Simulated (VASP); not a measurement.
# LuSe (I4/mmm) in VASP: notebook

Runs on LuSe. Level: PBEsol. Tasks: single point.

Everything below comes from runs of VASP 6.6.1. Logs are shortened: lines on timing, memory, paths and dates and some standing lists are left out, and cuts for length are marked.

### Step 1. The cell of the first run

It takes space group I4/mmm (No. 139, tetragonal). The conventional cell has a = 3.959 Å, b = 3.959 Å, c = 5.168 Å, α = 90.00°, β = 90.00°, γ = 90.00°. Lu (site symmetry 4/mmm) has 6 Se at 2.58 to 2.80 Å within 3.4 Å. Se (site symmetry 4/mmm) has 6 Lu at 2.58 to 2.80 Å within 3.4 Å.

### Step 2. Single point, PBEsol (20.25 Å³/atom)

Input file INCAR:

```
SYSTEM = LuSe
PREC     = Accurate       ! precision mode
ENCUT    = 520            ! plane-wave cutoff, eV
EDIFF    = 1E-6           ! SCF threshold, eV
ISMEAR   = 0              ! smearing method
SIGMA    = 0.15           ! smearing width, eV
LREAL    = .FALSE.        ! projectors in reciprocal space
LASPH    = .TRUE.         ! aspherical terms in the spheres
NELM     = 80             ! most SCF steps
ALGO     = Normal         ! electronic algorithm
ISIF     = 2              ! what is computed and relaxed
LWAVE    = .FALSE.        ! write WAVECAR
LCHARG   = .FALSE.        ! write CHGCAR
GGA      = PS             ! functional
NBANDS   = 22             ! bands
```

Input file KPOINTS:

```
Automatic mesh
0
G
  16 16 16
  0 0 0
```

Input file POSCAR:

```
LuSe
1.0
    0.0000000000      2.7993228808      2.5837750189
    2.7993228808      0.0000000000      2.5837750189
    2.7993228808      2.7993228808      0.0000000000
Lu Se
1 1
Direct
    0.5000000000      0.5000000000      0.5000000000
    0.0000000000      0.0000000000      0.0000000000
```

Potentials or basis: VASP PAW PBE potentials, release 64 (Lu, Se).

Run with:

```console
$ cat potpaw_PBE.64/Lu/POTCAR potpaw_PBE.64/Se/POTCAR > POTCAR
$ mpirun -np 1 vasp_std > vasp.out
```

OUTCAR:

```text
SYSTEM = LuSe
   PREC = Accurate
   ENCUT = 520
   EDIFF = 1E-6
   ISMEAR = 0
   LREAL = .FALSE.
   LASPH = .TRUE.
   NELM = 80
   ISIF = 2
   GGA = PS

 ion  position               nearest neighbor table
   1  0.500  0.500  0.500-   2 2.58   2 2.58   2 2.80   2 2.80   2 2.80   2 2.80
   2  0.000  0.000  0.000-   1 2.58   1 2.58   1 2.80   1 2.80   1 2.80   1 2.80

  LATTYP: Found a body centered tetragonal cell.
 ALAT       =     3.9588403835
 C/A-ratio  =     1.3053191180

  Lattice vectors:

 A1 = (   0.0000000000,  -2.7993228808,  -2.5837750189)
 A2 = (   0.0000000000,   2.7993228808,  -2.5837750189)
 A3 = (   2.7993228808,   0.0000000000,   2.5837750189)

Analysis of symmetry for initial positions (statically):
=====================================================================
 Subroutine PRICEL returns:
 Original cell was already a primitive cell.

 Routine SETGRP: Setting up the symmetry group for a
 body centered tetragonal supercell.

 Subroutine GETGRP returns: Found 16 space group operations
 (whereof 16 operations were pure point group operations)
 out of a pool of 16 trial point group operations.

The static configuration has the point symmetry D_4h.

Analysis of symmetry for dynamics (positions and initial velocities):
=====================================================================
 Subroutine PRICEL returns:
 Original cell was already a primitive cell.

 Routine SETGRP: Setting up the symmetry group for a
 body centered tetragonal supercell.

 Subroutine GETGRP returns: Found 16 space group operations
 (whereof 16 operations were pure point group operations)
 out of a pool of 16 trial point group operations.

The dynamic configuration has the point symmetry D_4h.

 Subroutine INISYM returns: Found 16 space group operations
 (whereof 16 operations are pure point group operations),
 and found     1 'primitive' translations

----------------------------------------------------------------------------------------

                                     Primitive cell

  volume of cell :      40.4940

  direct lattice vectors                    reciprocal lattice vectors
     0.000000000  2.799322881  2.583775019    -0.178614623  0.178614623  0.193515301
     2.799322881  0.000000000  2.583775019     0.178614623 -0.178614623  0.193515301
     2.799322881  2.799322881  0.000000000     0.178614623  0.178614623 -0.193515301

  length of vectors
[... 74 lines left out ...]
   ISTART =      0    job   : 0-new  1-cont  2-samecut
   ICHARG =      2    charge: 1-file 2-atom 10-const
   ISPIN  =      1    spin polarized calculation?
   LNONCOLLINEAR =      F non collinear calculations
   LSORBIT =      F    spin-orbit coupling
   LASPH  =      T    aspherical Exc in radial PAW
   ENCUT  =  520.0 eV  38.22 Ry    6.18 a.u.   7.08  7.08  7.36*2*pi/ulx,y,z
   NELM   =     80;   NELMIN=  2; NELMDL= -5     # of ELM steps
   EDIFF  = 0.1E-05   stopping-criterion for ELM
   LREAL  =      F    real-space projection
   EDIFFG = 0.1E-04   stopping-criterion for IOM
   NSW    =      0    number of steps for IOM
   IBRION =     -1    ionic relax: 0-MD 1-quasi-New 2-CG
   NFREE  =      0    steps in history (QN), initial steepest desc. (CG)
   ISIF   =      2    stress and relaxation
   ISYM   =      2    0-nonsym 1-usesym 2-fastsym
   POTIM  = 0.5000    time-step for ionic-motion
   TEBEG  =    0.0;   TEEND  =   0.0 temperature during run
   PSTRESS=    0.0 pullay stress
   NELECT =      31.0000    total number of electrons
   NUPDOWN=      -1.0000    fix difference up-down
   EMIN   =  10.00;   EMAX   =-10.00  energy-range for DOS
   EFERMI =   0.00;   METHOD = LEGACY
   ISMEAR =     0;   SIGMA  =   0.15  broadening in eV -4-tet -1-fermi 0-gaus
   EFERMI_NEDOS =   21; number of points for ismear=-14 and -15
   IALGO  =     38    algorithm
   IMIX   =      4    mixing-type and parameters
     AMIX     =   0.40;   BMIX     =  1.00
     AMIX_MAG =   1.60;   BMIX_MAG =  1.00
  volume/ion in A,a.u.               =      20.25       136.63
  Fermi-wavevector in a.u.,A,eV,Ry     =   1.497609  2.830071 30.515600  2.242833
  Thomas-Fermi vector in A             =   2.609475
   LORBIT       =      0    0 simple, 1 ext, 2 COOP (PROOUT), +10 PAW based schemes
   GGA     = PS    functional components
   LHFCALC =     F    Hartree Fock is set to
   AEXX    =    0.0000 exact exchange contribution
   IVDW    =     0    specifies the selected vdW correction
   LEPSILON=     F    determine dielectric tensor
   LRPA    =     F    only Hartree local field effects (RPA)
 non-spin polarized calculation
 Gauss-broadening in eV      SIGMA  =   0.15
  energy-cutoff  :      520.00
  volume of cell :       40.49
 maximum number of plane-waves:      1118
   NGX = 15   NGY = 15   NGZ = 15

 number of electron      31.0000003 magnetization

 Free energy of the ion-electron system (eV)
  ---------------------------------------------------
  ext. energy  EPLUGINS =         0.00000000
  ---------------------------------------------------
  free energy    TOTEN  =       -11.82304092 eV

  energy without entropy =      -11.81407052  energy(sigma->0) =      -11.81855572

 E-fermi :   6.1899     XC(G=0): -11.5860

 val. band max:        6.1733462811   @ k =   0.2500   0.0625   0.0000
 cond. band min:       6.1980621762   @ k =  -0.1875   0.0625   0.0000
 fundamental gap:      0.0247158950
 Fermi energy:         6.1898590439

 k-point     1 :       0.0000    0.0000    0.0000
  band No.  band energies     occupation
      1     -50.9303      2.00000
      2     -21.6505      2.00000
      3     -21.6099      2.00000
      4     -21.6099      2.00000
      5      -9.9694      2.00000
      6       0.0837      2.00000
[... 589 lines left out ...]
     21       8.2669      0.00000
     22      13.3311      0.00000

 [... further k-points ...]
[... 5 lines left out ...]
  --------------------------------------------------------------------------------------
  -------------------------------------------------------------------------------------
  Total       -0.0767412     -0.0767412      6.4981690      0.0000000     -0.0000000     -0.0000000
  in kB       -3.0363282     -3.0363282    257.1052282      0.0000000     -0.0000000     -0.0000000
  external PRESSURE =      83.6775240 kB  Pullay stress =       0.0000000 kB

 VOLUME and BASIS-vectors are now :
 -----------------------------------------------------------------------------
  energy-cutoff  :      520.00
  volume of cell :       40.49
      direct lattice vectors                 reciprocal lattice vectors
     0.000000000  2.799322881  2.583775019    -0.178614623  0.178614623  0.193515301
     2.799322881  0.000000000  2.583775019     0.178614623 -0.178614623  0.193515301
     2.799322881  2.799322881  0.000000000     0.178614623  0.178614623 -0.193515301

 POSITION                                       TOTAL-FORCE (eV/Angst)
 -----------------------------------------------------------------------------------
      2.79932      2.79932      2.58378        -0.000000     -0.000000     -0.000000
      0.00000      0.00000      0.00000         0.000000      0.000000      0.000000
 -----------------------------------------------------------------------------------
    total drift:                                0.000000      0.000000      0.000000

  FREE ENERGIE OF THE ION-ELECTRON SYSTEM (eV)
  ---------------------------------------------------
  free  energy   TOTEN  =       -11.8230409202 eV

  energy  without entropy=      -11.8140705242  energy(sigma->0) =      -11.81855572
```

OSZICAR:

```text
N       E                     dE             d eps       ncg     rms          rms(c)
DAV:   1     0.140952499720E+03    0.14095E+03   -0.12455E+04 20594   0.438E+03
DAV:   2     0.178732767997E+01   -0.13917E+03   -0.13197E+03 17334   0.495E+02
DAV:   3    -0.115008286028E+02   -0.13288E+02   -0.13060E+02 21678   0.890E+01
DAV:   4    -0.120351438577E+02   -0.53432E+00   -0.52921E+00 21478   0.147E+01
DAV:   5    -0.120493929785E+02   -0.14249E-01   -0.14243E-01 20442   0.231E+00    0.661E+00
DAV:   6    -0.118602713156E+02    0.18912E+00   -0.38436E-01 25974   0.273E+01    0.372E+00
DAV:   7    -0.118256397495E+02    0.34632E-01   -0.17638E-01 23676   0.449E+00    0.975E-01
DAV:   8    -0.118230990652E+02    0.25407E-02   -0.15143E-02 25178   0.238E+00    0.169E-01
DAV:   9    -0.118230067195E+02    0.92346E-04   -0.15017E-03 24068   0.466E-01    0.711E-02
DAV:  10    -0.118230391131E+02   -0.32394E-04   -0.10126E-04 22876   0.131E-01    0.218E-02
DAV:  11    -0.118230409755E+02   -0.18623E-05   -0.10748E-05 26228   0.468E-02    0.626E-03
DAV:  12    -0.118230409202E+02    0.55219E-07   -0.93913E-07 12574   0.109E-02
   1 F= -.11823041E+02 E0= -.11818556E+02  d E =-.897040E-02
```

Wall time 1.9 min (1 thread of Intel Xeon 6975P-C (Granite Rapids), shared host); peak memory 0.45 GiB.

What came out:

```
Free energy            : -11.8230 eV
Pressure               : 8.4 GPa
Band gap on the k mesh : zero (an odd number of electrons rules out a gap without spin polarisation)
```

Levels at points of the mesh, in eV from the Fermi level:
```tsv
k point	band 12	band 13	band 14	band 15	band 16	band 17	band 18	band 19	band 20	band 21
(0.00, 0.00, 0.00)	-5.86	-2.87	-2.87	-2.56	-0.56	-0.56	-0.04	0.25	0.44	1.91
(0.50, 0.00, 0.00)	-5.87	-5.87	-5.39	-5.37	1.72	2.66	3.00	3.14	5.37	6.48
(0.50, 0.50, 0.00)	-5.87	-5.70	-4.25	-4.25	-2.67	1.41	2.32	3.92	3.92	5.01
(0.50, 0.00, 0.50)	-5.89	-5.87	-3.81	-3.74	-2.62	1.28	2.30	3.79	4.29	4.74
```

Caveat: the stress differs along the axes, from -0 to 26 GPa; the PAW data sets were made with another functional, which shifts forces and pressure a little; spin-orbit coupling is left out, which moves the levels of the heavy elements; an odd number of electrons without spin polarisation forces a metal; a magnetic or distorted state may lie lower.

### Step 3. Single point, PBEsol (20.25 Å³/atom)

Input file INCAR:

```
SYSTEM = LuSe
PREC = Accurate ; ENCUT = 520
EDIFF = 1E-6 ; ISMEAR = 0
SIGMA = 0.15 ; LREAL = .False.
LASPH = .True. ; NELM = 100
ALGO = Normal ; ISIF = 2
LWAVE = .False. ; LCHARG = .False.
GGA = PS ; NBANDS = 22
```

Input file KPOINTS:

```
regular mesh
0
Gamma
  16 16 16
  0 0 0
```

Input file POSCAR:

```
LuSe
1.0
    0.0000000000      2.6536517161      2.8752316343
    2.6536517161      0.0000000000      2.8752316343
    2.6536517161      2.6536517161      0.0000000000
Lu Se
1 1
Direct
    0.5000000000      0.5000000000      0.5000000000
    0.0000000000      0.0000000000      0.0000000000
```

Potentials or basis: VASP PAW PBE potentials, release 64 (Lu, Se).

Run with:

```console
$ cat potpaw_PBE.64/Lu/POTCAR potpaw_PBE.64/Se/POTCAR > POTCAR
$ mpirun -np 1 vasp_std > vasp.out
```

Wall time 2.2 min (1 thread of Intel Xeon 6975P-C (Granite Rapids), shared host); peak memory 0.44 GiB.

Results (log left out):

* Free energy: -11.8493 eV
* Pressure: 8.3 GPa
* Band gap on the k mesh: zero (an odd number of electrons rules out a gap without spin polarisation)

Stress tensor (GPa, compression positive):
```
14.76  0.00  0.00
 0.00 14.76  0.00
 0.00  0.00 -4.71
```

Levels at points of the mesh, in eV from the Fermi level:
```tsv
k point	band 12	band 13	band 14	band 15	band 16	band 17	band 18	band 19	band 20	band 21
(0.00, 0.00, 0.00)	-5.87	-2.96	-2.69	-2.69	-0.84	-0.24	-0.03	-0.03	0.93	1.59
(0.50, 0.00, 0.00)	-5.87	-5.87	-5.40	-5.36	1.70	2.79	2.87	3.13	5.47	6.33
(0.50, 0.50, 0.00)	-5.91	-5.88	-3.66	-3.66	-2.65	1.73	1.92	4.06	4.06	4.55
(0.50, 0.00, 0.50)	-5.87	-5.86	-4.10	-4.07	-2.64	1.26	2.36	3.57	4.38	4.93
```

Caveat: the stress differs along the axes, from -5 to 15 GPa; the PAW data sets were made with another functional, which shifts forces and pressure a little; spin-orbit coupling is left out, which moves the levels of the heavy elements; an odd number of electrons without spin polarisation forces a metal; a magnetic or distorted state may lie lower.

### Step 4. Single point, PBEsol (22.53 Å³/atom)

This run uses another cell than the first one, of 22.53 Å³/atom.

Input file INCAR:

```
SYSTEM = LuSe
PREC = Accurate ; ENCUT = 520
EDIFF = 1E-7 ; ISMEAR = 0
SIGMA = 0.15 ; LREAL = .FALSE.
LASPH = .TRUE. ; NELM = 60
ALGO = Normal ; ISIF = 2
LWAVE = .FALSE. ; LCHARG = .TRUE.
GGA = PS ; LELF = .TRUE.
LVHAR = .TRUE. ; NBANDS = 22
```

Input file KPOINTS:

```
Automatic mesh
0
G
  16 16 16
  0 0 0
```

Input file POSCAR:

```
LuSe
1.0
    0.0000000000      2.7497797365      2.9793863445
    2.7497797365      0.0000000000      2.9793863445
    2.7497797365      2.7497797365      0.0000000000
Lu Se
1 1
Direct
    0.5000000000      0.5000000000      0.5000000000
    0.0000000000      0.0000000000      0.0000000000
```

Run with:

```console
$ cat potpaw_PBE.64/Lu/POTCAR potpaw_PBE.64/Se/POTCAR > POTCAR
$ mpirun -np 1 vasp_std > vasp.out
```

Run time: 3 min. Hardware: 1 thread of Intel Xeon 6975P-C (Granite Rapids), shared host; peak memory 0.48 GiB.

It converged, with:

| Quantity | Value |
| --- | --- |
| Free energy | -11.9216 eV |
| Pressure | -2.3 GPa |
| Band gap on the k mesh | zero (an odd number of electrons rules out a gap without spin polarisation) |

Stress tensor (GPa, compression positive):
```
 1.33  0.00  0.00
 0.00  1.33  0.00
 0.00  0.00 -9.59
```

Levels at points of the mesh, in eV from the Fermi level:
| k point | band 14 | band 15 | band 16 | band 17 | band 18 | band 19 |
| --- | --- | --- | --- | --- | --- | --- |
| (0.00, 0.00, 0.00) | -2.90 | -2.90 | -0.66 | -0.53 | 0.08 | 0.08 |
| (0.50, 0.00, 0.00) | -5.09 | -5.09 | 1.46 | 2.51 | 2.52 | 2.80 |
| (0.50, 0.50, 0.00) | -3.79 | -3.79 | -2.28 | 1.14 | 1.75 | 3.61 |
| (0.50, 0.00, 0.50) | -4.21 | -4.08 | -2.26 | 0.80 | 2.08 | 3.19 |

Caveat: the stress differs along the axes, from -10 to 1 GPa; the PAW data sets were made with another functional, which shifts forces and pressure a little; spin-orbit coupling is left out, which moves the levels of the heavy elements; an odd number of electrons without spin polarisation forces a metal; a magnetic or distorted state may lie lower.

(Part 1 of 2 ends here.)

The gap in the log of VASP goes by the Fermi energy; the results here count the filled bands.